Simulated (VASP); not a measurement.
# Janus WSSe monolayer and its bilayer, part 2 of 2

Aim: relax Janus WSSe monolayer, place its levels against the vacuum, then find how two sheets stack and bind.

VASP 6.6.1, plane waves and PAW; the level of theory is named at each step.

So far. Step 13 (A rigid stacking): Energy at zero smearing: -47.54588 eV.

**14. Relaxing the bilayer**

The lowest stacking relaxes at the monolayer's lattice.

Input file INCAR:

```
SYSTEM = WSeS
PREC = Normal
ENCUT = 350
EDIFF = 1E-06
NELM = 120
ISMEAR = 0
SIGMA = 0.03
LREAL = .FALSE.
ALGO = Fast
GGA = PE
IVDW = 12
NBANDS = 24
LASPH = .TRUE.
LORBIT = 11
LWAVE = .FALSE.
LCHARG = .FALSE.
KPAR = 4
IBRION = 2
NSW = 50
ISIF = 2
EDIFFG = -0.015
POTIM = 0.4
MAXMIX = 40
IDIPOL = 3
LDIPOL = .TRUE.
DIPOL = 0.5 0.5 0.499
```

Input file POSCAR:

```
WSeS
1.0
    3.2152027298      0.0000000000      0.0000000000
   -1.6076013649      2.7844472423      0.0000000000
    0.0000000000      0.0000000000     26.6201258892
W S Se
2 2 2
Direct
    0.3333333300      0.6666666700      0.3772199000
    0.6666666700      0.3333333300      0.6161392400
    0.6666666700      0.3333333300      0.3193072800
    0.3333333300      0.6666666700      0.5582266200
    0.6666666700      0.3333333300      0.4417733800
    0.3333333300      0.6666666700      0.6806927200
```

Input file KPOINTS:

```
Automatic mesh
0
Gamma
12 12 1
0 0 0
```

The projector-augmented-wave data sets are W, S and Se (PBE family, release 64).

Launch:

```sh
$ mpirun -np 4 vasp_std
```

It took 65 s on 4 MPI ranks of Intel Xeon 6975P-C (Granite Rapids), shared host; peak memory 0.93 GiB; 4 min of CPU time.

Step by step:

```
step  energy less that of the first step (eV)  largest force (eV/Å)
   1                                   0.0000                0.0337
   2                                  -0.0001                0.0262
   3                                  -0.0002                0.0583
   4                                  -0.0002                0.0570
   5                                  -0.0003                0.0540
   6                                  -0.0005                0.0541
   7                                  -0.0008                0.0641
   8                                  -0.0013                0.0778
   9                                  -0.0017                0.1188
  10                                  -0.0019                0.1151
  11                                  -0.0023                0.1029
  12                                  -0.0030                0.0803
  13                                  -0.0035                0.0498
  14                                  -0.0036                0.0224
  15                                  -0.0036                0.0191
  16                                  -0.0036                0.0200
  17                                  -0.0036                0.0078
```

The atoms that moved most (Å):

```
atom     dx     dy      dz  length
 Se6  0.000  0.000  -0.063   0.063
  S3  0.000  0.000   0.062   0.062
  W2  0.000  0.000  -0.062   0.062
  W1  0.000  0.000   0.062   0.062
 Se5  0.000  0.000   0.061   0.061
  S4  0.000  0.000  -0.060   0.060
```

The relaxed structure:

```cif
data_structure
_symmetry_space_group_name_H-M 'P 1'
_symmetry_Int_Tables_number 1
_cell_length_a 3.2152
_cell_length_b 3.2152
_cell_length_c 26.6201
_cell_angle_alpha 90.000
_cell_angle_beta 90.000
_cell_angle_gamma 120.000
_cell_volume 238.32
loop_
_atom_site_label
_atom_site_type_symbol
_atom_site_fract_x
_atom_site_fract_y
_atom_site_fract_z
_atom_site_occupancy
W1 W 0.33333 0.66667 0.37956 1
W2 W 0.66667 0.33333 0.61380 1
S3 S 0.66667 0.33333 0.32165 1
S4 S 0.33333 0.66667 0.55596 1
Se5 Se 0.66667 0.33333 0.44407 1
Se6 Se 0.33333 0.66667 0.67832 1
```

This step gave:

```
electronic cycles              : 129
free energy (TOTEN)            : -47.57 eV
Fermi energy                   : 0.3025 eV
dipole moment                  : 0, 0, -0.06659 e·Å
gap on the k-mesh              : 1.032 eV
least direct gap on the k-mesh : 1.199 eV
```

The run ended after 17 ionic steps, 0.004 eV below its first step, once the forces on the free atoms met EDIFFG = -0.015.

**15. Levels and bands of the bilayer**

The same static run as for one sheet shows what the neighbour does to the levels.

Changes to INCAR since step 14:

```diff
@@ -17,8 +17,2 @@
 KPAR = 4
-IBRION = 2
-NSW = 50
-ISIF = 2
-EDIFFG = -0.015
-POTIM = 0.4
-MAXMIX = 40
 IDIPOL = 3
@@ -26 +20,4 @@
 DIPOL = 0.5 0.5 0.499
+LVHAR = .TRUE.
+LVACPOTAV = .TRUE.
+NEDOS = 1500
```

Input file POSCAR:

```
WSeS
1.0
    3.2152027298      0.0000000000      0.0000000000
   -1.6076013649      2.7844472423      0.0000000000
    0.0000000000      0.0000000000     26.6201258892
W S Se
2 2 2
Direct
    0.3333333300      0.6666666700      0.3795599637
    0.6666666700      0.3333333300      0.6137985126
    0.6666666700      0.3333333300      0.3216538859
    0.3333333300      0.6666666700      0.5559614814
    0.6666666700      0.3333333300      0.4440683616
    0.3333333300      0.6666666700      0.6783169348
```

KPOINTS is that of step 14.

Input file KPOINTS_OPT:

```
Line mode
14
Line-mode
Reciprocal
  0.00000000   0.00000000   0.00000000 GAMMA
  0.50000000   0.00000000   0.00000000 M

  0.50000000   0.00000000   0.00000000 M
  0.33333333   0.33333333   0.00000000 K

  0.33333333   0.33333333   0.00000000 K
  0.00000000   0.00000000   0.00000000 GAMMA
```

Launch:

```sh
$ mpirun -np 4 vasp_std
```

Run time: 17 s. Hardware: 4 MPI ranks; peak memory 1 GiB; 61 s of CPU time.

This step gave:

| Quantity | Value |
| --- | --- |
| electronic cycles | 25 |
| Fermi energy | 0.2554 eV |
| least gap on mesh and path | 1.027 eV |
| least direct gap on mesh and path | 1.199 eV |
| dipole moment | 0, 0, -0.06663 e·Å |
| vacuum levels | 4.446, 5.792 eV |
| ionisation potentials of the upper and lower face | 4.319, 5.665 eV |
| electron affinities of the upper and lower face | 3.292, 4.638 eV |

The electronic bands at the labelled points (eV, zero at the valence-band top; v1 is the highest filled band, c1 the lowest empty one):

```
          point     v4     v3     v2     v1    c1    c2    c3    c4
              Γ  -1.29  -1.29  -0.68   0.00  2.25  2.25  2.53  2.53
0.46 of the way  -1.75  -1.69  -1.39  -0.83  1.32  1.86  1.99  2.51
              M  -1.68  -1.67  -1.02  -1.02  2.01  2.29  2.65  2.96
0.54 of the way  -2.85  -2.28  -1.06  -0.41  1.65  2.27  2.58  2.72
              K  -2.98  -2.45  -0.73  -0.09  1.10  1.74  2.17  3.06
0.54 of the way  -2.02  -1.47  -1.40  -0.78  1.07  1.73  1.86  2.32
              Γ  -1.29  -1.29  -0.68   0.00  2.25  2.25  2.53  2.53
```

Of the projections kept (W, S, Se), the largest for each band there; the rest of the weight can lie on other orbitals:

```
point      v4       v3      v2       v1      c1      c2       c3       c4
    Γ  W 0.65   W 0.65  W 0.67   W 0.74  W 0.52  W 0.52  Se 0.59  Se 0.59
    M  W 0.72  Se 0.50  W 0.73  Se 0.49  W 0.97  W 0.88   W 0.97   W 0.88
    K  W 0.34   W 0.38  W 0.83   W 0.83  W 0.95  W 0.95   W 0.75   W 0.78
    Γ  W 0.65   W 0.65  W 0.67   W 0.74  W 0.52  W 0.52  Se 0.59  Se 0.59
```

Zero at the Fermi level. The planar average of the electrostatic potential by height:

height (Å), planar average of the electrostatic potential (eV) and a bar from the least value:
```
      0.0        5.1 #############################
      0.5        5.5 ##############################
      1.0        5.5 ##############################
      1.5        5.5 ##############################
      2.0        5.5 ##############################
      2.5        5.5 ##############################
      3.0        5.5 ##############################
      3.5        5.5 ##############################
      4.0        5.5 ##############################
      4.5        5.5 ##############################
      5.0        5.5 ##############################
      5.5        5.5 ##############################
      6.0        5.5 ##############################
      6.5        5.5 ##############################
      7.0        5.2 #############################
      7.5        3.8 ###########################
      8.0       -3.5 ################
      8.5      -13.7 
      9.0       -9.8 ######
      9.5       -6.5 ###########
     10.0       -9.3 #######
     10.5       -7.9 #########
     11.0       -5.3 #############
     11.5      -10.7 #####
     12.0      -10.6 #####
     12.5       -3.2 #################
     13.0        3.0 ##########################
     13.5        3.7 ###########################
     14.0        0.8 #######################
     14.5      -10.9 #####
     15.0      -13.9 
     15.5       -6.9 ###########
     16.0       -8.9 ########
     16.5       -9.8 ######
     17.0       -6.5 ###########
     17.5       -8.9 ########
     18.0      -11.7 ###
     18.5       -8.7 ########
     19.0        0.9 #######################
     19.5        3.4 ###########################
     20.0        4.0 ############################
     20.5        4.2 ############################
     21.0        4.2 ############################
     21.5        4.2 ############################
     22.0        4.2 ############################
     22.5        4.2 ############################
     23.0        4.2 ############################
     23.5        4.2 ############################
     24.0        4.2 ############################
     24.5        4.2 ############################
     25.0        4.2 ############################
     25.5        4.2 ############################
     26.0        4.2 ############################
     26.5        4.8 #############################
```

Density of states in the PAW spheres, an atom over height of the layer and energy from the Fermi level.

Ten even steps from '_' (0.00 states/eV) to '@' (1.41 states/eV), each cell a mean:
```
____________
____________
__==________
::@@::__..__
..**....**__
..==--::@@..
--##**..++::
--====::++==
--**::--**++
::==..--==--
==##----**::
::==::--**::
--++::--**--
--**--::--::
..::..--**--
::++::--++--
::++--..::..
..--..--**--
__....::==::
______..::..
____________
____________
```
Columns: height of the layer (Å) from 8.6 to 18.1 (not evenly spaced); rows upwards: energy from the Fermi level (eV) from -7.9 to 0.5.

The map of layer states is cut here 0.5 eV above the Fermi level, so it leaves out the states above that.

The vacuum level lies 4.32 eV above the highest filled level at the upper face; the two faces differ by 1.35 eV, the step that the slab's dipole of -0.067 e·Å makes.

VASP counts the dipole in electrons times Å, so a positive number points the physical dipole along −c.

The program found no field-free point at its default tolerance, but its printed level agrees with the flat part of the planar average.

**16. Derived quantities**

This step: monolayer and bilayer, PBE + D3(BJ); plane waves and PAW (VASP 6.6.1).

No new run; the numbers come from the runs before.

This step gave:

| Item | Value |
| --- | --- |
| polarisability per area of the slab or monolayer | 0.4260 Å |
| gap with spin orbit | 1.450 eV |
| binding energy | -34.82 meV/Å² |
| interlayer gap | 2.979 Å |
| bilayer gap | 1.027 eV |
| bilayer level below vacuum | 4.319 eV |
| lattice a | 3.215 Å |
| lattice b | 3.215 Å |
| thickness | 3.260 Å |
| monolayer gap | 1.788 eV |
| ionisation potential at the upper face | 5.022 eV |

VASP counts both for electrons: a positive EFIELD is a field along -c, and a positive dipole, in electrons times A, points along -c. Field, by row:

```
EFIELD (eV/Å)  dipole along z of the monolayer (e Å)  energy change of the monolayer (eV)
         -0.1                               -0.06209                            -0.004886
            0                                -0.0356                                    0
          0.1                              -0.009115                             0.002233
```

Rigid sheets, 3.1 Å apart. Stackings, by row:

```
                              stacking  energy above the lowest (meV/Å²)
turned by 180 degrees, shift 0.00 0.00                                 0
     same orientation, shift 0.67 0.33                            0.1358
     same orientation, shift 0.33 0.67                            0.9052
turned by 180 degrees, shift 0.67 0.33                             2.733
turned by 180 degrees, shift 0.33 0.67                             18.96
     same orientation, shift 0.00 0.00                             20.96
```

The polarisability is the slope of the dipole against the field, as a volume for each unit of area.

**17. Results**

```json
{
 "lattice a": "3.22 Å",
 "monolayer gap": "1.79 eV",
 "gap with spin orbit": "1.45 eV",
 "binding energy": "-34.8 meV/Å²",
 "interlayer gap": "2.98 Å",
 "bilayer gap": "1.03 eV",
 "polarisability per area of the slab or monolayer": "0.426 Å"
}
```

What this shows: The monolayer relaxes to a = 3.215 Å and has a gap of 1.79 eV (1.45 eV with spin-orbit coupling). The ionisation potential is 5.02 eV at the upper face and 5.74 eV at the lower. Of 6 rigid stackings the lowest has the upper sheet turned by 180 degrees and shifted by (0.00, 0.00) in cell vectors, and the highest lies 21.0 meV/Å² above it. Relaxed, the sheets lie 2.98 Å apart and bind by 34.8 meV/Å². The next stacking lies close, and only the lowest was relaxed, so the order could change. The second sheet narrows the gap, to 1.03 eV. All runs are without spin polarisation. Both sheets point the same way up; pairs with like faces together were not tried. The bilayer keeps the monolayer's lattice, and only high-symmetry stackings were tried. Semilocal gaps are too small. Levels against the vacuum, binding and the bilayer's gap are without spin-orbit coupling.

[Lines on the potential files, build, host, timing and source positions are cut from VASP's logs without a mark.]

[Logs are printed without paths, hosts, clocks, repeated set-up lines and the standing remarks that a program may print on its own settings, such as how far it seeks lower states.]

[Hosts, paths, dates, database ids (printed as entryN), source tags and the programs' standing remarks are cut or masked in the printed files.]

[Runs that stopped without an error message from VASP are left out.]

[In band tables of VASP the shares of atoms and orbitals are scaled to a sum of 1 inside the atoms' spheres.]
